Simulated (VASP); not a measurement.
# XPS shifts in TaOs4, part 4 of 4

Which atoms of TaOs4 bind their core electrons more tightly, and does the hole change the order?

VASP 6.6.1, plane waves and PAW; the level of theory is named at each step.

So far. Step 2 (Relaxation): The forces on the free atoms are under 0.05 eV/Å.

### Step 4. Core hole, atom Os4

This step: final-state core hole with the electron kept at the Fermi level, PBEsol; plane waves and PAW (Os, Os, Ta_pv) (VASP 6.6.1).

A core electron of Os4 (4f) is moved to the Fermi level; this atom comes first in POSCAR as a species of its own.

INCAR

```
SYSTEM = TaOs4
PREC = Normal
ENCUT = 330
EDIFF = 1E-05
NELM = 120
ISMEAR = 0
SIGMA = 0.1
LREAL = Auto
ALGO = Fast
GGA = PS
NBANDS = 106
LASPH = .TRUE.
LWAVE = .FALSE.
LCHARG = .FALSE.
NCORE = 8
ICORELEVEL = 2
CLNT = 1
CLN = 4
CLL = 3
CLZ = 1
ISIF = 0
```

POSCAR

```
TaOs4
1.0
    6.6200000000      0.0000000000      0.0000000000
    0.0000000000      6.6200000000      0.0000000000
    0.0000000000      0.0000000000     20.6200000000
Os Os Ta
1 15 4
Direct
    0.5000000000      0.5000000000      0.6245954728
    0.0000000000      0.0000000000      0.6245954728
    0.5000000000      0.0000000000      0.6245954728
    0.0000000000      0.5000000000      0.6245954728
    0.2500000000      0.2500000000      0.5758664011
    0.7500000000      0.2500000000      0.5758664011
    0.2500000000      0.7500000000      0.5758664011
    0.7500000000      0.7500000000      0.5758664011
    0.2500000000      0.2500000000      0.4241335989
    0.7500000000      0.2500000000      0.4241335989
    0.2500000000      0.7500000000      0.4241335989
    0.7500000000      0.7500000000      0.4241335989
    0.0000000000      0.0000000000      0.3754045272
    0.5000000000      0.0000000000      0.3754045272
    0.0000000000      0.5000000000      0.3754045272
    0.5000000000      0.5000000000      0.3754045272
    0.0000000000      0.0000000000      0.5000000000
    0.5000000000      0.0000000000      0.5000000000
    0.0000000000      0.5000000000      0.5000000000
    0.5000000000      0.5000000000      0.5000000000
```

KPOINTS

```
Automatic mesh
0
Gamma
3 3 1
0 0 0
```

Potentials, in the order of the species: Os, Os and Ta_pv (PBE family, release 64).

Launch:

```sh
> mpirun -np 8 vasp_std
```

The program printed:

```text
[banner, memory and clock lines left out]
running    8 mpi-ranks, on    1 nodes
 distrk:  each k-point on    8 cores,    1 groups
 distr:  one band on    8 cores,    1 groups

 POSCAR found type information on POSCAR OsOsTa
 POSCAR found :  3 types and      20 ions
 [... a notice as in an earlier step ...]

 [... a notice as in an earlier step ...]

 LDA part: xc-table for (Slater+PW92), standard interpolation
 POSCAR, INCAR and KPOINTS ok, starting setup
 FFT: planning ... GRIDC
 FFT: planning ... GRID_SOFT
 FFT: planning ... GRID
 WAVECAR not read
 entering main loop
       N       E                     dE             d eps       ncg     rms          rms(c)
DAV:   1     0.916245266762E+03    0.91625E+03   -0.63041E+04   732   0.963E+02
DAV:   2    -0.198464330208E+03   -0.11147E+04   -0.10628E+04   760   0.334E+02
DAV:   3    -0.308954823188E+03   -0.11049E+03   -0.10504E+03   776   0.948E+01
DAV:   4    -0.317562142707E+03   -0.86073E+01   -0.82766E+01  1016   0.217E+01
DAV:   5    -0.317896313586E+03   -0.33417E+00   -0.32667E+00   928   0.399E+00    0.935E+01
RMM:   6    -0.314747261071E+03    0.31491E+01   -0.87179E+01   780   0.214E+01    0.438E+01
RMM:   7    -0.369230557423E+03   -0.54483E+02   -0.18184E+02   950   0.316E+01    0.950E+01
RMM:   8    -0.328195768953E+03    0.41035E+02   -0.46599E+01   758   0.186E+01    0.607E+01
RMM:   9    -0.315599893339E+03    0.12596E+02   -0.14456E+01   701   0.139E+01    0.380E+01
RMM:  10    -0.297743836830E+03    0.17856E+02   -0.16928E+01   792   0.979E+00    0.137E+01
RMM:  11    -0.296187191614E+03    0.15566E+01   -0.55156E+00   903   0.504E+00    0.126E+01
RMM:  12    -0.295999434705E+03    0.18776E+00   -0.16700E+00  1014   0.223E+00    0.134E+01
RMM:  13    -0.295880323433E+03    0.11911E+00   -0.28937E-01  1000   0.925E-01    0.123E+01
RMM:  14    -0.295305589301E+03    0.57473E+00   -0.44981E-01   935   0.130E+00    0.848E+00
RMM:  15    -0.294469108588E+03    0.83648E+00   -0.22157E+00  1149   0.281E+00    0.517E+00
RMM:  16    -0.294425665655E+03    0.43443E-01   -0.45509E-01  1028   0.972E-01    0.496E+00
RMM:  17    -0.294405757521E+03    0.19908E-01   -0.13152E-01   934   0.718E-01    0.353E+00
RMM:  18    -0.294364202030E+03    0.41555E-01   -0.15686E-01   985   0.818E-01    0.222E+00
RMM:  19    -0.294327904574E+03    0.36297E-01   -0.18676E-01   988   0.858E-01    0.184E+00
RMM:  20    -0.294319231269E+03    0.86733E-02   -0.69649E-02   987   0.446E-01    0.153E+00
RMM:  21    -0.294312976521E+03    0.62547E-02   -0.18138E-02   879   0.264E-01    0.107E+00
RMM:  22    -0.294311816922E+03    0.11596E-02   -0.17367E-02   934   0.253E-01    0.907E-01
RMM:  23    -0.294303410487E+03    0.84064E-02   -0.35424E-02  1079   0.374E-01    0.327E-01
RMM:  24    -0.294310784414E+03   -0.73739E-02   -0.23943E-02   996   0.336E-01    0.661E-01
RMM:  25    -0.294304701719E+03    0.60827E-02   -0.64974E-03   839   0.186E-01    0.289E-01
RMM:  26    -0.294304063447E+03    0.63827E-03   -0.90022E-03   939   0.151E-01    0.773E-02
RMM:  27    -0.294304290966E+03   -0.22752E-03   -0.16633E-03   866   0.836E-02    0.741E-02
RMM:  28    -0.294304506838E+03   -0.21587E-03   -0.14891E-03   991   0.607E-02    0.881E-02
RMM:  29    -0.294304534782E+03   -0.27944E-04   -0.37945E-04   801   0.346E-02    0.603E-02
RMM:  30    -0.294304532400E+03    0.23823E-05   -0.27258E-04   802   0.245E-02    0.232E-02
RMM:  31    -0.294304569483E+03   -0.37083E-04   -0.11543E-04   673   0.151E-02    0.113E-02
RMM:  32    -0.294304588361E+03   -0.18878E-04   -0.60304E-05   534   0.100E-02    0.499E-03
RMM:  33    -0.294304612913E+03   -0.24552E-04   -0.26736E-05   507   0.830E-03    0.130E-02
RMM:  34    -0.294304629775E+03   -0.16862E-04   -0.11136E-05   465   0.581E-03    0.111E-02
RMM:  35    -0.294304642568E+03   -0.12793E-04   -0.90876E-06   476   0.508E-03    0.435E-03
RMM:  36    -0.294304652092E+03   -0.95238E-05   -0.49017E-06   386   0.366E-03
   1 F= -.29430465E+03 E0= -.29425847E+03  d E =-.923543E-01
```

It took 47 s on 8 MPI ranks of Intel Xeon Platinum 8259CL at 2.50GHz (Skylake/Cascade Lake), shared host; peak memory 1.1 GiB.

OUTCAR, selected parts (step 4):

```text
 Subroutine GETGRP returns: Found  8 space group operations
 (whereof  8 operations were pure point group operations)

The static configuration has the point symmetry C_4v.

 Found      3 irreducible k-points:

   NELECT =     173.0000    total number of electrons

 the core state eigenenergies are
   1-  1s -73872.2105  2s -12885.0129  2p -11220.0673  3s  -3017.9093  3p  -2529.2174
       3d  -1984.5499  4s   -648.5250  4p   -487.1666  4d   -287.3757  4f    -64.9125
       5s    -92.0268  5p    -49.5486
   2-  1s -73842.1825  2s -12854.7056  2p -11189.8129  3s  -2988.0532  3p  -2499.4356
       3d  -1954.5212  4s   -626.9295  4p   -466.7150  4d   -268.0438  4f    -47.2999
       5s    -86.6599  5p    -46.0225
   3-  1s -73842.2124  2s -12854.7359  2p -11189.8433  3s  -2988.0821  3p  -2499.4644
       3d  -1954.5503  4s   -626.9565  4p   -466.7419  4d   -268.0705  4f    -47.3261
       5s    -86.6822  5p    -46.0423
   4-  1s -73842.2124  2s -12854.7359  2p -11189.8433  3s  -2988.0821  3p  -2499.4644
       3d  -1954.5503  4s   -626.9565  4p   -466.7419  4d   -268.0705  4f    -47.3261
       5s    -86.6822  5p    -46.0423
   5-  1s -73842.5929  2s -12855.1495  2p -11190.2553  3s  -2988.4799  3p  -2499.8619
       3d  -1954.9527  4s   -627.3293  4p   -467.1124  4d   -268.4397  4f    -47.6892
       5s    -86.9999  5p    -46.3312
   6-  1s -73842.5929  2s -12855.1495  2p -11190.2553  3s  -2988.4799  3p  -2499.8619
       3d  -1954.9527  4s   -627.3293  4p   -467.1124  4d   -268.4397  4f    -47.6892
       5s    -86.9999  5p    -46.3312
   7-  1s -73842.5929  2s -12855.1495  2p -11190.2553  3s  -2988.4799  3p  -2499.8619
       3d  -1954.9527  4s   -627.3293  4p   -467.1124  4d   -268.4397  4f    -47.6892
       5s    -86.9999  5p    -46.3312
   8-  1s -73842.5929  2s -12855.1495  2p -11190.2553  3s  -2988.4799  3p  -2499.8619
       3d  -1954.9527  4s   -627.3293  4p   -467.1124  4d   -268.4397  4f    -47.6892
       5s    -86.9999  5p    -46.3312
   9-  1s -73842.5622  2s -12855.1228  2p -11190.2284  3s  -2988.4563  3p  -2499.8383
       3d  -1954.9288  4s   -627.3104  4p   -467.0940  4d   -268.4219  4f    -47.6729
       5s    -86.9931  5p    -46.3290
  10-  1s -73842.5622  2s -12855.1228  2p -11190.2284  3s  -2988.4563  3p  -2499.8383
       3d  -1954.9288  4s   -627.3104  4p   -467.0940  4d   -268.4219  4f    -47.6729
       5s    -86.9931  5p    -46.3290
  11-  1s -73842.5622  2s -12855.1228  2p -11190.2284  3s  -2988.4563  3p  -2499.8383
       3d  -1954.9288  4s   -627.3104  4p   -467.0940  4d   -268.4219  4f    -47.6729
       5s    -86.9931  5p    -46.3290
  12-  1s -73842.5622  2s -12855.1228  2p -11190.2284  3s  -2988.4563  3p  -2499.8383
       3d  -1954.9288  4s   -627.3104  4p   -467.0940  4d   -268.4219  4f    -47.6729
       5s    -86.9931  5p    -46.3290
  13-  1s -73842.1249  2s -12854.6490  2p -11189.7562  3s  -2987.9988  3p  -2499.3812
       3d  -1954.4665  4s   -626.8785  4p   -466.6643  4d   -267.9935  4f    -47.2506
       5s    -86.6172  5p    -45.9828
[...]
3d  -1723.8201  4s   -536.0997  4p   -396.4169  4d   -217.8078  4f    -20.4435
       5s    -68.6376

 E-fermi :  -0.4951

 k-point     1 :       0.0000    0.0000    0.0000
  band No.  band energies     occupation
    ...
     82      -0.8692      2.00000
     83      -0.7866      1.99996
     84      -0.7638      1.99985
     85      -0.7170      1.99830
     86      -0.6216      1.92636
     87      -0.4449      0.47808
     88      -0.3616      0.05904
     89      -0.3438      0.03243
     90      -0.3417      0.03010
     91      -0.1669      0.00000
    ...

 k-point     2 :       0.3333    0.0000    0.0000
  band No.  band energies     occupation
    ...
     84      -0.8657      2.00000
     85      -0.8032      1.99999
     86      -0.5607      1.64640
     87      -0.5426      1.49869
     88      -0.4492      0.51649
     89      -0.4242      0.31594
     90      -0.3866      0.12481
     91      -0.2355      0.00024
     92      -0.1691      0.00000
     93      -0.1215      0.00000
    ...

 POSITION                                       TOTAL-FORCE (eV/Angst)
 -----------------------------------------------------------------------------------
      3.31000      3.31000     12.87916        -0.000000      0.000000      0.443147
      0.00000      0.00000     12.87916        -0.000000      0.000000     -0.456445
      3.31000      0.00000     12.87916        -0.000000      0.000000     -0.223735
      0.00000      3.31000     12.87916        -0.000000      0.000000     -0.223735
      1.65500      1.65500     11.87437        -0.099045     -0.099045      0.140474
      4.96500      1.65500     11.87437         0.099045     -0.099045      0.140474
      1.65500      4.96500     11.87437        -0.099045      0.099045      0.140474
      4.96500      4.96500     11.87437         0.099045      0.099045      0.140474
      1.65500      1.65500      8.74563         0.004343      0.004343     -0.215247
      4.96500      1.65500      8.74563        -0.004343      0.004343     -0.215247
      1.65500      4.96500      8.74563         0.004343     -0.004343     -0.215247
      4.96500      4.96500      8.74563        -0.004343     -0.004343     -0.215247
      0.00000      0.00000      7.74084        -0.000000      0.000000      0.079886
      3.31000      0.00000      7.74084        -0.000000      0.000000      0.097836
      0.00000      3.31000      7.74084        -0.000000      0.000000      0.097836
      3.31000      3.31000      7.74084        -0.000000      0.000000      0.251617
      0.00000      0.00000     10.31000        -0.000000      0.000000      0.265611
      3.31000      0.00000     10.31000        -0.000000      0.000000      0.010973
      0.00000      3.31000     10.31000        -0.000000      0.000000      0.010973
      3.31000      3.31000     10.31000        -0.000000      0.000000     -0.054875
 -----------------------------------------------------------------------------------
    total drift:                                0.000000      0.000000     -0.000024

  FREE ENERGIE OF THE ION-ELECTRON SYSTEM (eV)
  ---------------------------------------------------
  free  energy   TOTEN  =      -294.3046520916 eV

  energy  without entropy=     -294.2122977553  energy(sigma->0) =     -294.25847492

[... 6 parts as in an earlier step ...]

[... 2 further parts left out ...]
```

This run has no spin polarisation.

Numbers from this step:

```yaml
free_energy_toten: -294.3047 eV
energy_at_zero_smearing: -294.2585 eV
fermi_energy: -0.4951 eV
```

This is the reference for holes on Os.

### Step 5. Core hole, atom Os3

The same hole on the next atom.

INCAR is that of step 4.

POSCAR: that of step 4 with these lines changed.

```diff
@@ -8,6 +8,6 @@
 Direct
-    0.5000000000      0.5000000000      0.6245954728
+    0.0000000000      0.5000000000      0.6245954728
     0.0000000000      0.0000000000      0.6245954728
     0.5000000000      0.0000000000      0.6245954728
-    0.0000000000      0.5000000000      0.6245954728
+    0.5000000000      0.5000000000      0.6245954728
     0.2500000000      0.2500000000      0.5758664011
```

KPOINTS is that of step 4.

Launch:

```sh
> mpirun -np 8 vasp_std
```

The program printed:

```text
[... set-up lines as in an earlier step ...]
 entering main loop
       N       E                     dE             d eps       ncg     rms          rms(c)
DAV:   1     0.915393937320E+03    0.91539E+03   -0.63042E+04   732   0.963E+02
DAV:   2    -0.198982938988E+03   -0.11144E+04   -0.10622E+04   768   0.334E+02
DAV:   3    -0.309475843495E+03   -0.11049E+03   -0.10522E+03   784   0.949E+01
DAV:   4    -0.317539537138E+03   -0.80637E+01   -0.77368E+01   976   0.213E+01
[...]
RMM:  33    -0.294304615754E+03   -0.14806E-04   -0.30053E-05   516   0.869E-03    0.866E-03
RMM:  34    -0.294304634952E+03   -0.19198E-04   -0.22826E-05   501   0.807E-03    0.104E-02
RMM:  35    -0.294304642682E+03   -0.77299E-05   -0.10138E-05   453   0.564E-03
   1 F= -.29430464E+03 E0= -.29425845E+03  d E =-.923926E-01
```

Elapsed: 44 s, on 8 MPI ranks; peak memory 1.1 GiB.

OUTCAR, selected parts (step 5):

```text
 POSITION                                       TOTAL-FORCE (eV/Angst)
 -----------------------------------------------------------------------------------
      0.00000      3.31000     12.87916        -0.000000      0.000000      0.442569
      0.00000      0.00000     12.87916        -0.000000      0.000000     -0.223875
      3.31000      0.00000     12.87916        -0.000000      0.000000     -0.456251
      3.31000      3.31000     12.87916        -0.000000      0.000000     -0.223875
      1.65500      1.65500     11.87437         0.099038     -0.099038      0.140623
      4.96500      1.65500     11.87437        -0.099038     -0.099038      0.140623
      1.65500      4.96500     11.87437         0.099038      0.099038      0.140623
      4.96500      4.96500     11.87437        -0.099038      0.099038      0.140623
      1.65500      1.65500      8.74563        -0.004438      0.004438     -0.215279
      4.96500      1.65500      8.74563         0.004438      0.004438     -0.215279
      1.65500      4.96500      8.74563        -0.004438     -0.004438     -0.215279
      4.96500      4.96500      8.74563         0.004438     -0.004438     -0.215279
      0.00000      0.00000      7.74084        -0.000000      0.000000      0.097682
      3.31000      0.00000      7.74084        -0.000000      0.000000      0.079942
[...]
-----------------------------------------------------------------------------------
    total drift:                                0.000000      0.000000     -0.000745

  FREE ENERGIE OF THE ION-ELECTRON SYSTEM (eV)
  ---------------------------------------------------
  free  energy   TOTEN  =      -294.3046426818 eV

  energy  without entropy=     -294.2122500849  energy(sigma->0) =     -294.25844638

[... 2 parts as in an earlier step ...]

[... 1 further part left out ...]
[key lines of the parts left out:]
E-fermi :  -0.4955
```

Against the hole on Os4 the energy differs by +0.00 eV.

### Step 6. Core hole, atom Os5

The same hole on the next atom.

INCAR is that of step 5.

POSCAR: that of step 5 with these lines changed.

```diff
@@ -8,7 +8,7 @@
 Direct
-    0.0000000000      0.5000000000      0.6245954728
+    0.2500000000      0.2500000000      0.5758664011
     0.0000000000      0.0000000000      0.6245954728
     0.5000000000      0.0000000000      0.6245954728
+    0.0000000000      0.5000000000      0.6245954728
     0.5000000000      0.5000000000      0.6245954728
-    0.2500000000      0.2500000000      0.5758664011
     0.7500000000      0.2500000000      0.5758664011
```

KPOINTS is that of step 5.

Launch:

```sh
> mpirun -np 8 vasp_std
```

The program printed:

```text
[... set-up lines as in an earlier step ...]
 entering main loop
       N       E                     dE             d eps       ncg     rms          rms(c)
DAV:   1     0.915212021011E+03    0.91521E+03   -0.63070E+04   732   0.963E+02
DAV:   2    -0.196939571044E+03   -0.11122E+04   -0.10572E+04   760   0.334E+02
DAV:   3    -0.309392883330E+03   -0.11245E+03   -0.10674E+03   784   0.961E+01
DAV:   4    -0.317903639905E+03   -0.85108E+01   -0.81075E+01   968   0.217E+01
[...]
RMM:  43    -0.293853843383E+03   -0.61584E-04   -0.30058E-04   833   0.244E-02    0.539E-02
RMM:  44    -0.293853833701E+03    0.96821E-05   -0.10370E-04   677   0.215E-02    0.511E-02
RMM:  45    -0.293853839880E+03   -0.61792E-05   -0.45435E-05   554   0.138E-02
   1 F= -.29385384E+03 E0= -.29379956E+03  d E =-.108556E+00
```

Wall time 70 s (8 MPI ranks); peak memory 1.1 GiB.

Parts of OUTCAR (step 6):

```text
 POSITION                                       TOTAL-FORCE (eV/Angst)
 -----------------------------------------------------------------------------------
      1.65500      1.65500     11.87437         0.000000      0.000000     -0.040207
      0.00000      0.00000     12.87916        -0.289433     -0.289433     -0.223123
      3.31000      0.00000     12.87916         0.289433     -0.289433     -0.223123
      0.00000      3.31000     12.87916        -0.289433      0.289433     -0.223123
      3.31000      3.31000     12.87916         0.289433      0.289433     -0.223123
      4.96500      1.65500     11.87437         0.000000      0.000000      0.203702
      1.65500      4.96500     11.87437         0.000000      0.000000      0.203702
      4.96500      4.96500     11.87437         0.000000      0.000000      0.099886
      1.65500      1.65500      8.74563         0.000000      0.000000     -0.638784
      4.96500      1.65500      8.74563         0.000000      0.000000     -0.021784
      1.65500      4.96500      8.74563         0.000000      0.000000     -0.021784
      4.96500      4.96500      8.74563         0.000000      0.000000     -0.114089
      0.00000      0.00000      7.74084        -0.032854     -0.032854      0.101661
      3.31000      0.00000      7.74084         0.032854     -0.032854      0.101661
[...]
-----------------------------------------------------------------------------------
    total drift:                                0.000000      0.000000     -0.006725

  FREE ENERGIE OF THE ION-ELECTRON SYSTEM (eV)
  ---------------------------------------------------
  free  energy   TOTEN  =      -293.8538398800 eV

  energy  without entropy=     -293.7452835436  energy(sigma->0) =     -293.79956171

[... 2 parts as in an earlier step ...]

[... 1 further part left out ...]
[key lines of the parts left out:]
E-fermi :  -0.4980
```

Against the hole on Os4 the energy differs by +0.46 eV.

### Step 7. Summary

This step: core-level shifts, PBEsol; plane waves and PAW (VASP 6.6.1).

Derived from the runs above.

A positive shift is a higher binding energy. Cost is wall time times ranks on a shared host. Core-level shifts:

```csv
atom,region,shell,Kohn-Sham level below the Fermi level (eV),initial-state shift (eV),final-state shift (eV),shifts are from,cost (core minutes)
Os4,layer 1,4f,46.75,0,0,Os4,6.27
Os3,layer 1,4f,46.75,0,2.85e-5,Os4,5.87
Os5,layer 2,4f,47.18,0.4297,0.4589,Os4,9.33
```

### Step 8. What came out

- Os5 4f (layer 2), from Os4: initial state +0.43 eV, final state +0.46 eV

**Reading.** Against Os4, Os5 is shifted by +0.43 eV in the initial state and by +0.46 eV with the hole (energies extrapolated to zero smearing). Os3 has the level of the reference atom in both states, as equivalent sites do. Only these atoms were given a hole, so other sites aren't ranked. The difference of the two pictures holds the screening of the hole, but also the cell's limits: holes repeat 6.6 Å apart, and the electron from the core stays in the cell. Cell size, mesh and smearing weren't varied between the hole runs, and no dipole correction was applied to the slab. The other core electrons are frozen, spin-orbit splitting and multiplets are absent, and only shifts between atoms of one element are meaningful. Not tabulated here, as repeats of values shown or as unfit to read for their mesh, reference level or band range: core levels (core hole).

[Lines on the potential files, build, host, timing and source positions are cut from VASP's logs without a mark.]

[Logs are printed without paths, hosts, clocks, repeated set-up lines and the standing remarks that a program may print on its own settings, such as how far it seeks lower states.]

[Hosts, paths, dates, database ids (printed as entryN), source tags and the programs' standing remarks are cut or masked in the printed files.]
